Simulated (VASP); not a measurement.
OSZICAR of a VASP run on ZrO$_{2}$ (space group Fm-3m):

OSZICAR:
```
       N       E                     dE             d eps       ncg     rms          rms(c)
DAV:   1     0.192313608592E+03    0.19231E+03   -0.14241E+04   512   0.149E+03
DAV:   2    -0.275801894763E+02   -0.21989E+03   -0.21336E+03   656   0.386E+02
DAV:   3    -0.347539406692E+02   -0.71738E+01   -0.71651E+01   792   0.725E+01
DAV:   4    -0.349454603654E+02   -0.19152E+00   -0.19148E+00   656   0.908E+00
DAV:   5    -0.349518658154E+02   -0.64054E-02   -0.64054E-02   760   0.101E+00    0.241E+01
DAV:   6    -0.286488844082E+02    0.63030E+01   -0.36634E+01   560   0.467E+01    0.956E+00
DAV:   7    -0.285956876105E+02    0.53197E-01   -0.14416E+00   728   0.981E+00    0.595E+00
DAV:   8    -0.285663132929E+02    0.29374E-01   -0.16554E-01   648   0.432E+00    0.459E-01
DAV:   9    -0.285673392184E+02   -0.10259E-02   -0.14946E-02   696   0.879E-01    0.314E-01
DAV:  10    -0.285684973610E+02   -0.11581E-02   -0.51127E-03   624   0.713E-01    0.139E-01
DAV:  11    -0.285685173229E+02   -0.19962E-04   -0.17264E-03   664   0.334E-01    0.129E-01
DAV:  12    -0.285684599649E+02    0.57358E-04   -0.33115E-04   552   0.143E-01    0.623E-03
DAV:  13    -0.285684616911E+02   -0.17262E-05   -0.15952E-05   656   0.289E-02    0.513E-03
DAV:  14    -0.285684618871E+02   -0.19602E-06   -0.25153E-06   512   0.109E-02
   1 F= -.28568462E+02 E0= -.28568462E+02  d E =-.607286E-18
```

### Question
Which electronic solver shows in the log?

### Answer
It is blocked Davidson (ALGO = Normal, or the opening steps of other solvers). The INCAR had ALGO = Normal.

### Question
Can the final energy be trusted as converged?

### Answer
The calculation finished and met its thresholds. It stopped with EDIFF = 1E-6, NELM = 100 (PBE GGA, plane waves, VASP's PBE PAW potentials (set 64)).

The structure comes from a computed database's ZrO2 entry (Fm-3m); how it stands against other phases isn't given here. It was relaxed first.
